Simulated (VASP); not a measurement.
Level of theory: PW91 GGA, VASP's PBE PAW potentials (set 64) (plane waves; VASP).

The input files of a VASP run:

### KPOINTS
```
k-points along high-symmetry lines
11
Line-mode
Reciprocal
  0.000000   0.000000   0.000000 ! GAMMA
 -0.000000   0.000000   0.500000 ! X

 -0.000000   0.000000   0.500000 ! X
 -0.500000   0.500000   0.500000 ! M

 -0.500000   0.500000   0.500000 ! M
  0.000000   0.000000   0.000000 ! GAMMA

  0.000000   0.000000   0.000000 ! GAMMA
  0.324380   0.324380  -0.324380 ! Z

 -0.324380   0.675620   0.324380 ! Z_0
 -0.500000   0.500000   0.500000 ! M

 -0.000000   0.000000   0.500000 ! X
  0.250000   0.250000   0.250000 ! P

  0.250000   0.250000   0.250000 ! P
  0.000000   0.500000  -0.000000 ! N

  0.000000   0.500000  -0.000000 ! N
  0.000000   0.000000   0.000000 ! GAMMA
```

**POSCAR**
```
Sn
1
   -2.9655488635     2.9655488635     1.6148548657
    2.9655488635    -2.9655488635     1.6148548657
    2.9655488635     2.9655488635    -1.6148548657
Sn
2
Direct
  0.2500000000   0.7500000000   0.5000000000
  0.0000000000   0.0000000000   0.0000000000
```

### INCAR
```
! general
SYSTEM  = Sn
PREC    = Accurate
ENCUT   = 520   ! plane-wave cut-off (eV)
LREAL   = F   ! projection in real space or not
LASPH   = T
ICHARG  = 11   ! fixed density

! electronic loop
EDIFF   = 1E-7   ! SCF stop (eV)
NELM    = 100   ! most electronic steps
ALGO    = Normal
LMAXMIX = 4

! smearing
ISMEAR  = 0
SIGMA   = 0.05   ! width (eV)

! functional
GGA     = 91   ! PW91

! output
LWAVE   = F
LCHARG  = F
LORBIT  = 11   ! lm-projected
```

POTCAR, in this order: Sn_d (PBE.64 set). Program: vasp_std. Read from the step before: CHGCAR.

What VASP printed:

### OSZICAR
```
       N       E                     dE             d eps       ncg     rms          rms(c)
DAV:   1     0.201242848353E+03    0.20124E+03   -0.15156E+04  3172   0.239E+03
DAV:   2     0.863969728382E+01   -0.19260E+03   -0.19058E+03  3168   0.450E+02
DAV:   3    -0.903250078257E+01   -0.17672E+02   -0.17474E+02  3670   0.140E+02
DAV:   4    -0.955461268325E+01   -0.52211E+00   -0.51816E+00  3614   0.260E+01
DAV:   5    -0.957535871605E+01   -0.20746E-01   -0.20745E-01  4356   0.472E+00
DAV:   6    -0.957583331801E+01   -0.47460E-03   -0.47460E-03  3720   0.588E-01
DAV:   7    -0.957586069763E+01   -0.27380E-04   -0.27379E-04  4464   0.120E-01
DAV:   8    -0.957586147312E+01   -0.77550E-06   -0.77572E-06  3810   0.160E-02
DAV:   9    -0.957586148278E+01   -0.96579E-08   -0.93242E-08  2538   0.255E-03
   1 F= -.95758615E+01 E0= -.95754097E+01  d E =-.903499E-03
```

### OUTCAR
```
 val. band max:        7.5038938271   @ k =   0.1622   0.1622  -0.1622

 cond. band min:       7.5291031721   @ k =   0.0000   0.0000   0.4500



 k-point     1 :       0.0000    0.0000    0.0000
  band No.  band energies     occupation
      1     -14.1971      2.00000
      2     -14.1275      2.00000
      3     -14.0827      2.00000
      4     -14.0777      2.00000
      5     -13.9470      2.00000
      6     -13.9470      2.00000
      7     -13.9373      2.00000
      8     -13.9373      2.00000
      9     -13.8577      2.00000
     10     -13.7605      2.00000
     11      -3.4133      2.00000
     12       3.6023      2.00000
     13       5.5237      2.00000
     14       5.5237      2.00000
     15      10.4811      0.00000
     16      13.3561      0.00000
     17      13.3561      0.00000
     18      13.9017      0.00000

 k-point     2 :       0.0000    0.0000    0.0500
  band No.  band energies     occupation
      1     -14.1952      2.00000
      2     -14.1279      2.00000
      3     -14.0812      2.00000
      4     -14.0789      2.00000
      5     -13.9478      2.00000
      6     -13.9459      2.00000
      7     -13.9368      2.00000
      8     -13.9366      2.00000
      9     -13.8588      2.00000
     10     -13.7624      2.00000
     11      -3.3917      2.00000
     12       3.4162      2.00000
     13       5.5493      2.00000
     14       5.6697      2.00000
     15      10.5812      0.00000
     16      13.1010      0.00000
     17      13.2270      0.00000
     18      13.9693      0.00000

 k-point     3 :       0.0000    0.0000    0.1000
  band No.  band energies     occupation
      1     -14.1898      2.00000
      2     -14.1288      2.00000
      3     -14.0824      2.00000
      4     -14.0766      2.00000
      5     -13.9504      2.00000
      6     -13.9429      2.00000
      7     -13.9354      2.00000
      8     -13.9346      2.00000
      9     -13.8620      2.00000
     10     -13.7680      2.00000
...
```

The density is held fixed in this step, so its total energy and stress have no physical meaning. Unless said otherwise, spin-orbit coupling is left out, though it shifts the bands of the heavy elements here.

The compound is Sn in the beta structure, a metal: the "val. band max" and "cond. band min" that VASP prints are only the levels nearest the Fermi level on this path, not the edges of a gap. It was relaxed first, which changed the volume by +5 %.
